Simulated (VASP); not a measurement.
A convergence study with VASP on MgSe (space group P6_3mc): one setting is varied, all else stays as given below, so the limit is that of these other settings.

```
CELL_PARAMETERS angstrom
      4.22147     0.00000     0.00000
     -2.11074     3.65590     0.00000
      0.00000     0.00000     6.81672
ATOMIC_POSITIONS crystal
  Mg 0.66667 0.33333 0.49831
  Mg 0.33333 0.66667 0.99831
  Se 0.66667 0.33333 0.87669
  Se 0.33333 0.66667 0.37669
```

These are PBE GGA, VASP's PBE PAW potentials (set 64) (plane waves; VASP) values and carry that method's errors. The tightest run used: 550 eV cut-off, 15×15×9 Γ-centred mesh, tetrahedra with Blöchl corrections, potentials Mg Se.

```
setting     E (eV/atom)  pressure (GPa)  largest force (eV/Å)  irreducible k-points
----------  -----------  --------------  --------------------  --------------------
3×3×2 mesh      -3.7338            1.32                 0.017                     6
4×4×2 mesh      -3.7576            1.12                 0.011                     8
5×5×3 mesh      -3.7619            1.09                 0.010                    10
```

Task: These are the cheaper rows. Estimate the results at 15×15×9 mesh, and how far the last row shown lies from them.

Result: 
| quantity | tightest run | last row shown is off by |
|---|---|---|
| E (eV/atom) | -3.7631 | 0.0013 |
| pressure (GPa) | 1.07 | 0.01 |
| largest force (eV/Å) | 0.010 | 0.000 |

Left out are rungs that failed or repeat a setting and relaxations that didn't move; long series are thinned to 24 rows.

The structure comes from a computed database's MgSe entry (P6_3mc); how it stands against other phases isn't given here. The cell was not relaxed at this level.
